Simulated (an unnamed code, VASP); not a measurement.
**One calculation of NbTe2, two programs**

```xyz
3
Lattice="3.8458 0.0000 0.0000 -1.9229 3.3306 0.0000 0.0000 0.0000 32.0000" Properties=species:S:1:pos:R:3 pbc="T T T"
Nb    0.0000    0.0000   16.0000
Te    0.0000    2.2204   17.7623
Te    1.9229    1.1102   14.2377
```

Change from the starting cell: biaxial strain +0.070, atoms relaxed.

Alike in both runs: functional PBE; dispersion D3(BJ); k mesh 15 × 15 × 1; occupations gaussian, width 0.1 eV; no spin polarisation.

The unnamed code relaxed the structure, and its values are those at the end. VASP's run is a single point on that final structure, the one shown.

|  | VASP | unnamed code |
| --- | --- | --- |
| version | VASP 6.6.1 | unnamed code |
| potentials or method | VASP PAW PBE potentials, release 64 (Nb_sv, Te) | scalar-relativistic, plane waves, PAW |
| plane-wave cutoff (eV) | 520 | 420 |
| valence electrons in the cell | 25 | 45 |

```csv
,VASP,unnamed code,unnamed code less VASP
gap on the k mesh at the Fermi level (eV),none,none,-
"work function, face that differs most (eV)",4.64,4.64,+0.002
```

A gap of «none» marks a metal or a gap that the smearing closes. The functional is the same, so the differences come from potentials, cutoffs and numerics. The two sets of potentials don't hold the same shells in valence. The unnamed code warned: «stress_scf_threshold_loose».

Spin-orbit coupling is left out, which matters for the levels of Te.
